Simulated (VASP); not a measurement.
A convergence study with VASP on Ge (diamond): one setting is varied, all else stays as given below, so the limit is that of these other settings. Each run relaxes cell and ions; the cell shown is the tightest run's result.

```
Ge
1.0
    0.00000     2.87983     2.87983
    2.87983     0.00000     2.87983
    2.87983     2.87983     0.00000
Ge
2
Direct
  0.00000   0.00000   0.00000
  0.25000   0.25000   0.25000
```

Calculation: PBE GGA, VASP's PBE PAW potentials (set 64) (plane waves; VASP 6.6.1). The tightest run used: 550 eV cut-off, 12×12×12 Γ-centred mesh, Gaussian smearing of 0.050 eV, potentials Ge_d.

The reference is 12×12×12 mesh, which took about 4 core-minutes. Costs are core time on shared hosts, one run each; read them as rough ratios.

**Question.** Of the settings 2×2×2 mesh; 3×3×3 mesh; 4×4×4 mesh; 5×5×5 mesh; 6×6×6 mesh; 7×7×7 mesh; 8×8×8 mesh; 9×9×9 mesh; 10×10×10 mesh; 11×11×11 mesh; 12×12×12 mesh, which is the lowest that keeps the difference from the reference in relaxed volume (Å³/atom) within 0.05 from there on, and what does it cost?

**Answer.** 7×7×7 mesh; its cost over the reference is about 1/4.
```json
[
 {"setting": "2×2×2 mesh", "difference in relaxed volume (Å³/atom)": "6.946", "cost over the reference": "about 1/7"},
 {"setting": "3×3×3 mesh", "difference in relaxed volume (Å³/atom)": "1.074", "cost over the reference": "within a factor of 2"},
 {"setting": "4×4×4 mesh", "difference in relaxed volume (Å³/atom)": "0.502", "cost over the reference": "about 1/7"},
 {"setting": "5×5×5 mesh", "difference in relaxed volume (Å³/atom)": "0.098", "cost over the reference": "about 1/4"},
 {"setting": "6×6×6 mesh", "difference in relaxed volume (Å³/atom)": "0.062", "cost over the reference": "about 1/5"},
 {"setting": "7×7×7 mesh", "difference in relaxed volume (Å³/atom)": "0.018", "cost over the reference": "about 1/4"},
 {"setting": "8×8×8 mesh", "difference in relaxed volume (Å³/atom)": "0.009", "cost over the reference": "about 1/3"},
 {"setting": "9×9×9 mesh", "difference in relaxed volume (Å³/atom)": "0.002", "cost over the reference": "about 1/2"},
 {"setting": "10×10×10 mesh", "difference in relaxed volume (Å³/atom)": "0.001", "cost over the reference": "within a factor of 2"},
 {"setting": "11×11×11 mesh", "difference in relaxed volume (Å³/atom)": "0.001", "cost over the reference": "within a factor of 2"},
 {"setting": "12×12×12 mesh", "difference in relaxed volume (Å³/atom)": "0.000", "cost over the reference": "reference"}
]
```

Left out are rungs that failed or repeat a setting and relaxations that didn't move; long series are thinned to 24 rows.

The compound is Ge in the diamond structure.
